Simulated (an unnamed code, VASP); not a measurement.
# Cross-check of Zr16H3C between VASP and the unnamed code, part 2 of 2

Wanted: the spread between two codes on one cell, functional and k mesh. The cell is taken from a series of runs on this material, whose earlier steps may have relaxed, scaled, displaced or heated it; both programs get it as it stands.

VASP 6.6.1 and the unnamed code.

So far: The starting structure; VASP: single point, PBE.

### Step 3. The unnamed code: single point, PBE

Level of this step: the unnamed code beside VASP: Kohn-Sham DFT, plane waves, PBE (unnamed code).

The unnamed code runs on its default PAW (the set named soft_2) files.

The same cell, functional, mesh and smearing now go to the unnamed code, which takes its cutoff from its data sets.

The input, input.yaml:

```yaml
crystal:
  lattice:
    - [6.46, 0.0, 0.0]
    - [3.23, 5.5945241084, 0.0]
    - [0.0, 0.0, 25.165]
  atoms:
    - { symbol: H, position: [0.1808170305, -0.0854415403, 0.7259166604] }
    - { symbol: H, position: [0.8992312994, 0.1850258611, 0.7264746775] }
    - { symbol: H, position: [-0.0896447955, 0.9034185849, 0.7265010142] }
    - { symbol: C_h, position: [-0.0039713324, 0.0013286369, 0.7103735802] }
    - { symbol: Zr_h, position: [-0.0005102544, 0.0001707117, 0.6212871095] }
    - { symbol: Zr, position: [0.494994131, 0.0097256277, 0.6012241976] }
    - { symbol: Zr_h, position: [0.009929025, 0.4952453701, 0.6012208961] }
    - { symbol: Zr, position: [0.4954553699, 0.4948622118, 0.6012219231] }
    - { symbol: Zr, position: [0.8346511417, 0.3306790978, 0.5072363965] }
    - { symbol: Zr, position: [0.3333052242, 0.3333376986, 0.5031393983] }
    - { symbol: Zr, position: [0.8346137483, 0.8346758507, 0.5072352504] }
    - { symbol: Zr, position: [0.3306737895, 0.8346327693, 0.5072359608] }
    - { symbol: Zr_h, position: [0.0, 0.0, 0.400755017] }
    - { symbol: Zr, position: [0.5, 0.0, 0.400755017] }
    - { symbol: Zr, position: [0.0, 0.5, 0.400755017] }
    - { symbol: Zr, position: [0.5, 0.5, 0.400755017] }
    - { symbol: Zr, position: [0.833333333, 0.333333333, 0.298032982] }
    - { symbol: Zr, position: [0.333333333, 0.333333333, 0.298032982] }
    - { symbol: Zr, position: [0.833333333, 0.833333333, 0.298032982] }
    - { symbol: Zr, position: [0.333333333, 0.833333333, 0.298032982] }
kpoints:
  mp_grid: { grid: [6, 6, 1] }
scf:
  occupations: { method: fermi_dirac, width: 0.05 }
  n_extra_bands: 16
hamiltonian:
  xc: pbe
  pseudopotentials: { kind: paw }
output:
  forces: true
  write_potential: true
  volumetric_format: []
  core_levels:
    shells: { C_h: "1s", Zr_h: "3d" }
    counted_from: fermi_level
    add_spin: always
efield:
  axis: 3
  dipole_correction: true
```

Launch:

```console
dft run input.yaml --threads 8 --pin off --max-ram 20480MiB --backend cpu --events-out ev --progress --plain --runs-dir out
```

Numbers of over 12 decimals in the logs are rounded to 6 here.

What it wrote:

```text
scf.n_extra_bands = 16 over 100 filled bands (N_el = 199.0): the run solves 116 bands
Engine: dft, x86_64-unknown-linux-gnu
Pseudopotentials: kind: paw
Pseudopotential: H, paw, valence charge 1, recommended cutoff 420 eV (normal), H.paw
Pseudopotential: C, paw, valence charge 4, recommended cutoff 420 eV (normal), C.paw
Pseudopotential: Zr, paw, valence charge 12, recommended cutoff 420 eV (normal), Zr.paw
Functional definition: PBE
  parameter kappa = 0.804
  parameter beta = 0.066725
  exchange = pbe_x(kappa = kappa, mu = beta*pi^2/3)
  correlation = pbe_c(beta = beta)
Crystal: 20 atoms, lattice volume = 909.479 Å³
Basis set: ecut = 420 eV, 17797 PW (Γ), exchange–correlation on 90×90×360 points (8 copies of the dense FFT grid, shifted against one another)
Bands: 116, of which v1, the nominal top of the filled ones, is band 100 counted from 1 (99 counted from 0)
Symmetry: 1 space group operations
Space group: P1 (ITA 1), of the structure as read, at distance tolerance 9.7e-5 Å
k-points: 20 of 36 (time reversal used)
Non-local potential: H, projectors of the file, l = 0: 2, l = 1: 1
Non-local potential: C, projectors of the file, l = 0: 2, l = 1: 2, l = 2: 1
Non-local potential: Zr, projectors of the file, l = 0: 3, l = 1: 2, l = 2: 2, l = 3: 2
PAW form: soft (Blöchl's): semilocal exchange-correlation on the pseudo side does not see the compensation charge
PAW one-centre angular grid: H, 110 points (default); XC on 64 Gauss nodes
PAW one-centre angular grid: C, 110 points (default); XC on 64 Gauss nodes
PAW one-centre angular grid: Zr, 590 points (default); XC on 64 Gauss nodes
Initial density: superposition of atomic densities (neutral atoms: chi_scale 0, normalization atom), corrected by the library's trained network
Initial wavefunctions: pseudopotential atomic-orbital guess
Functional: x = pbe(κ = 0.804, μ = 0.219515), c = pbe(β = 0.066725)
SCF iter   1: F=—  HF=-67233.236759 eV  |F-HF|=—  |Δ(HF+E_count)|=         —  Δρ=5.70e-3  dr2=9.28e0  ethr=1.77e-3  p=0.061 e·Å  D=1.21e-2 V/Å  ΔV_dip=-0.30 eV  dr2_dipole=5.83e0  V_vac-E_F(+/−)=3.91/4.22 eV  ⟨swp⟩=8.6  Hψ=10143  notcnv=0
efield: sawtooth ramp at fractional position 0.9623 (placed from the atoms, in the widest stretch of the axis that holds none; the zero of the levels goes with the place), width 0.1000; the density the first Hamiltonian is built on has a dipole p = 0.061 e·Å; the dipole correction subtracts the counter field D = 1.21e-2 V/Å, which shifts the + side's vacuum level by -0.30 eV against the − side's; the planar-averaged density in the ramp window peaks in size at 7.8e-5 e/Å³
preconditioner: auto → LDOS  [metal: Δε(μ)=0.011 eV  Ē_g=2.718 eV  σ=0.050 eV  W_gap=0.05  n_scr=148 (ndim 8)  ℏωp=10.4 eV  f_vac=0.485  D(μ)=27.93/eV (n_scr^D=216)  β→1.0]
SCF iter   2: F=—  HF=-67233.130431 eV  |F-HF|=—  |Δ(HF+E_count)|=   1.06e-1  Δρ=2.31e-3  dr2=6.50e-2  ethr=1.77e-3  p=-0.019 e·Å  D=-3.75e-3 V/Å  ΔV_dip=0.09 eV  dr2_dipole=1.79e-3  V_vac-E_F(+/−)=4.25/4.16 eV  ⟨swp⟩=2.0  Hψ=3148  notcnv=0
SCF iter   3: F=—  HF=-67233.126828 eV  |F-HF|=—  |Δ(HF+E_count)|=   3.60e-3  Δρ=1.44e-3  dr2=3.10e-2  ethr=3.27e-5  p=-0.033 e·Å  D=-6.51e-3 V/Å  ΔV_dip=0.16 eV  dr2_dipole=1.82e-3  V_vac-E_F(+/−)=4.35/4.19 eV  ⟨swp⟩=2.8  Hψ=4251  notcnv=0
SCF iter   4: F=—  HF=-67233.120928 eV  |F-HF|=—  |Δ(HF+E_count)|=   5.90e-3  Δρ=3.45e-4  dr2=2.66e-3  ethr=1.56e-5  p=-0.025 e·Å  D=-4.92e-3 V/Å  ΔV_dip=0.12 eV  dr2_dipole=2.94e-4  V_vac-E_F(+/−)=4.31/4.19 eV  ⟨swp⟩=2.0  Hψ=2885  notcnv=0
SCF iter   5: F=—  HF=-67233.120842 eV  |F-HF|=—  |Δ(HF+E_count)|=   8.65e-5  Δρ=9.70e-5  dr2=1.30e-4  ethr=1.34e-6  p=-0.023 e·Å  D=-4.67e-3 V/Å  ΔV_dip=0.12 eV  dr2_dipole=8.49e-6  V_vac-E_F(+/−)=4.31/4.19 eV  ⟨swp⟩=2.0  Hψ=3045  notcnv=0
SCF iter   6: F=—  HF=-67233.120852 eV  |F-HF|=—  |Δ(HF+E_count)|=   1.00e-5  Δρ=2.49e-5  dr2=1.50e-5  ethr=6.54e-8  p=-0.022 e·Å  D=-4.38e-3 V/Å  ΔV_dip=0.11 eV  dr2_dipole=2.73e-7  V_vac-E_F(+/−)=4.31/4.19 eV  ⟨swp⟩=2.1  Hψ=3206  notcnv=0
SCF iter   7: F=—  HF=-67233.120380 eV  |F-HF|=—  |Δ(HF+E_count)|=   4.71e-4  Δρ=9.35e-6  dr2=4.67e-6  ethr=7.53e-9  p=-0.022 e·Å  D=-4.31e-3 V/Å  ΔV_dip=0.11 eV  dr2_dipole=5.74e-7  V_vac-E_F(+/−)=4.31/4.20 eV  ⟨swp⟩=2.0  Hψ=3332  notcnv=0
SCF iter   8: F=—  HF=-67233.120381 eV  |F-HF|=—  |Δ(HF+E_count)|=   3.80e-7  Δρ=3.47e-6  dr2=4.25e-7  ethr=2.35e-9  p=-0.021 e·Å  D=-4.26e-3 V/Å  ΔV_dip=0.11 eV  dr2_dipole=9.04e-9  V_vac-E_F(+/−)=4.31/4.20 eV  ⟨swp⟩=2.0  Hψ=3029  notcnv=0
SCF iter   9: F=-67233.120381 eV  HF=-67233.120381 eV  |F-HF|=5.60e-8  |Δ(HF+E_count)|=   8.34e-8  Δρ=1.38e-6  dr2=8.81e-8  ethr=5.03e-11  p=-0.021 e·Å  D=-4.23e-3 V/Å  ΔV_dip=0.11 eV  dr2_dipole=6.59e-9  V_vac-E_F(+/−)=4.31/4.20 eV  ⟨swp⟩=14.1  Hψ=18660  notcnv=0
[...]
── core hole 1/4: 1s of C_h 3 ──
── 1s of C_h 3: 282.007 eV over the cell without the hole, in 21 iterations ──
── core hole 2/4: 3d of Zr_h 4 ──
── 3d of Zr_h 4: 178.102 eV over the cell without the hole, in 26 iterations ──
── core hole 3/4: 3d of Zr_h 6 ──
── 3d of Zr_h 6: 177.900 eV over the cell without the hole, in 25 iterations ──
── core hole 4/4: 3d of Zr_h 12 ──
── 3d of Zr_h 12: 177.879 eV over the cell without the hole, in 61 iterations ──
SCF converged after 9 iterations
Free energy (F): -67233.120381 eV
Harris-Foulkes:  -67233.120381 eV  (|F-HF|=5.60e-8)
Internal energy: -67232.883806 eV  (E = F + TS)
E sigma→0 (E₀):  -67233.002093 eV
Entropy (-TS):   -0.236575 eV (-11.829 meV/atom)
Fermi energy:    3.501822 eV
Dipole field:    D = -0.004286 V/Å  (p = -0.021542 e·Å, saw-weighted, corrected)
Work function:   Φ+ = 4.3059 eV   Φ− = 4.1976 eV
Levels:          The Fermi level and band energies are counted from a zero that moves with the ramp; work functions are not
Vacuum region:   at the solve's end the planar-averaged density reaches 3.04e-5 e/Å³ inside the ramp window [0.9225, 0.1020] (bound 1e-5 e/Å³)
--- Per-component energies (eV) ---
  E_band       = -3582.821953
  E_kinetic    = 5435.015528
  E_local      = -146247.925777  (includes V_loc(G=0)·N_el)
  E_nonlocal   = 1325.763201
  E_hartree    = 70166.301559
  E_xc         = -2646.498264
  E_vxc        = -3128.772822  (∫ρ·V_xc dr)
  E_paw        = -47367.459297  (= ΣΔE_a)
  E_vpaw       = -1298.468205  (= ΣTr[D̂ρ^β])
  E_aug_tail   = -0.003602  (compensation charges beyond the density's cutoff)
  E_efield     = 0.000046  (sawtooth field / dipole correction)
  E_vefield    = -1.076449  (∫n·V_field dr)
  E_ewald      = 52101.922800
  E_smearing   = -0.236575  (= −TS)
  E_closure    = -0.000000  (closes the sum)
  Σ components = -67233.120381   (vs F -67233.120381, Δ=0.00e0)
--- Forces (eV/Å), atoms counted from 1 ---
  atom   1  H       -0.02153565     0.01022856    -0.00947927
  atom   2  H        0.00202360    -0.02626823    -0.00967457
  atom   3  H        0.02217017     0.01449343    -0.00909338
  atom   4  C_h     -0.00516663     0.00256834     0.02902831
  atom   5  Zr_h     0.00127837    -0.00035877    -0.00008543
  atom   6  Zr       0.00438376    -0.00267222    -0.00089161
  atom   7  Zr_h    -0.00412171    -0.00201236    -0.00102887
  atom   8  Zr       0.00035535     0.00435098    -0.00050988
  atom   9  Zr       0.00268279     0.00399858     0.00271690
  atom  10  Zr       0.00002637    -0.00005048    -0.00148647
  atom  11  Zr      -0.00497393     0.00019019     0.00328350
  atom  12  Zr       0.00221707    -0.00409865     0.00235278
  atom  13  Zr_h     0.00013351    -0.00015309    -0.13686671
  atom  14  Zr       0.00051125    -0.07205947    -0.66831520
  atom  15  Zr      -0.06206331     0.03577715    -0.66885645
  atom  16  Zr       0.06260251     0.03591081    -0.66818249
  atom  17  Zr       0.00014872     0.00246508     0.54556291
  atom  18  Zr      -0.00014640     0.00008139     0.50068258
  atom  19  Zr      -0.00218036    -0.00128249     0.54552647
  atom  20  Zr       0.00165653    -0.00110811     0.54551720
  max |Σ_I F_I| component: 2.00e-4 eV/Å
--- Band table (eV; the first three rows and the last of 20) ---
  k-point 0: bands = [... 96 lower, 3.6866, 3.7468, 4.0088, 4.1790, 4.2433, 4.2458, 4.3183, 4.3193, ... 12 higher]
  k-point 1: bands = [... 96 lower, 3.6540, 3.6560, 3.8434, 3.9309, 3.9847, 4.0342, 4.1420, 4.1719, ... 12 higher]
  k-point 2: bands = [... 96 lower, 3.3920, 3.4304, 3.5358, 3.5815, 3.6153, 3.6579, 3.7333, 3.8056, ... 12 higher]
  k-point 19: bands = [... 96 lower, 3.1564, 3.1743, 3.2241, 3.3399, 3.4055, 3.4167, 3.5592, 3.5635, ... 12 higher]
--- Core levels from the Fermi level (as output.core_levels.counted_from types it; a hole's nearest image at 6.5 Å) ---
  the holes have spin, as output.core_levels.add_spin types it
  atom         alike  shell      binding/eV   shift/eV difference/eV images/eV   SCF
  C_h 3            1     1s         282.007     +0.000       282.007         –    21
  Zr_h 4           1     3d         178.102     +0.000       178.102         –    26
  Zr_h 6           1     3d         177.900     -0.203       177.900         –    25
  Zr_h 12          1     3d         177.879     -0.223       177.879         –    61
  the dataset of C_h with a 1s hole: scattering error 0.003 eV (0.001 eV in the local channel); free atom: scalar-relativistic, large and small components
  the dataset of Zr_h with a 3d hole: scattering error 0.000 eV; free atom: scalar-relativistic, large and small components
  the two lines of Zr_h's 3d: 3d3/2 +1.430 eV and 3d5/2 -0.953 eV off its levels, 2 : 3 in strength
```

Wall time 15 min (8 threads of Intel Xeon Platinum 8488C (Sapphire Rapids), shared host); peak memory 5.7 GiB.

### Step 4. Side by side

Known differences besides the potentials themselves: the cutoff is 420 eV in the unnamed code and 520 eV in VASP. Total energies have different zeros and are not compared.

Both answers:

```csv
quantity,unnamed code,VASP,difference
"work function, lower of the two faces (eV)",4.20,4.20,0.00
"work function, higher of the two faces (eV)",4.31,4.30,0.00
```

Forces on 10 of the 20 atoms, those with the largest forces and the largest differences (eV/Å; atoms numbered as in POSCAR):

```csv
atom,"unnamed code x, y, z","VASP x, y, z"
H1,"-0.022, 0.010, -0.009","0.000, -0.001, -0.003"
H2,"0.002, -0.026, -0.010","0.001, -0.002, -0.003"
H3,"0.022, 0.014, -0.009","0.002, 0.002, -0.002"
Zr14,"0.001, -0.072, -0.668","0.000, -0.072, -0.671"
Zr15,"-0.062, 0.036, -0.669","-0.062, 0.036, -0.671"
Zr16,"0.063, 0.036, -0.668","0.063, 0.036, -0.670"
Zr17,"0.000, 0.002, 0.546","0.000, 0.003, 0.544"
Zr18,"0.000, 0.000, 0.501","0.000, 0.000, 0.499"
Zr19,"-0.002, -0.001, 0.546","-0.002, -0.001, 0.544"
Zr20,"0.002, -0.001, 0.546","0.002, -0.001, 0.544"
```

The forces differ by 5.9 meV/Å r.m.s., which is 2.9 % of the r.m.s. force of 0.205 eV/Å (both taken over all components). Where the cell holds vacuum, a pressure given here is an average over it and none of the material.

### Step 5. Outcome

```yaml
r_m_s_force_difference_single_point_pbe: 2.9 % of the r.m.s. force
```

**Reading.** The r.m.s. force difference is 2.9 % of the r.m.s. force (single point, PBE), at about the 3 % picked in this series as the mark of a large difference. How closely two codes agree says nothing of how well the functional describes the real material.

[Lines on the potential files, build, host, timing and source positions are cut from VASP's logs without a mark.]

[Logs are printed without paths, hosts, clocks, repeated set-up lines and the standing remarks that a program may print on its own settings, such as how far it seeks lower states.]

[Hosts, paths, dates, database ids (printed as entryN), source tags and the programs' standing remarks are cut or masked in the printed files.]

[VASP runs that did not converge can be left out without a line of their own.]
